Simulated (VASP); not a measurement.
Here is the system:

```
KF
1.0
    0.00000     2.67500     2.67500
    2.67500     0.00000     2.67500
    2.67500     2.67500     0.00000
K F
1 1
Direct
  0.00000   0.00000   0.00000
  0.50000   0.50000   0.50000
```

Level of theory: PBE GGA with D3 dispersion (Becke-Johnson damping), VASP's PBE PAW potentials (set 64) (plane waves; VASP). Numerical set-up: 520 eV cut-off, 10×10×10 Γ-centred mesh, tetrahedra with Blöchl corrections, potentials K_sv F.

### Question
Tabulate the total density of states (states/eV per cell), sampled at single energies and not averaged between them, against energy (eV; zero at the valence-band maximum or, without a gap, the Fermi level).

### Answer

```
E (eV) | DOS (states/eV)
    -9.97 |  0.28
    -9.49 | ############################## 19.7
    -9.01 |  0.00
    -8.41 |  0.00
    -7.93 |  0.00
    -7.45 |  0.00
    -6.97 |  0.00
    -6.49 |  0.00
    -6.01 |  0.00
    -5.41 |  0.00
    -4.93 |  0.00
    -4.45 |  0.00
    -3.97 |  0.00
    -3.49 |  0.00
    -2.89 |  0.00
    -2.41 |  0.00
    -1.93 |  0.00
    -1.45 |  0.00
    -0.97 |  0.00
    -0.49 | ######### 6.14
     0.11 |  0.00
     0.59 |  0.00
     1.07 |  0.00
     1.55 |  0.00
     2.03 |  0.00
     2.51 |  0.00
     3.11 |  0.00
     3.59 |  0.00
     4.07 |  0.00
     4.55 |  0.00
     5.03 |  0.00
     5.63 |  0.00
     6.11 |  0.00
     6.59 |  0.07
     7.07 |  0.13
     7.55 |  0.20
     8.03 |  0.28
     8.63 | ## 1.06
     9.11 | ### 2.19
     9.59 | ## 1.18
```
The K 3p band (the deeper one) and the F 2p band (just below zero) are so narrow that these samples barely resolve them. Their heights here therefore don't measure how many states they hold: both are full p shells with the same number of electrons.

Within 2 eV below the valence-band maximum the largest weight inside VASP's projection spheres is F p.

The compound is KF in the rock salt structure. The cell was not relaxed at this level.
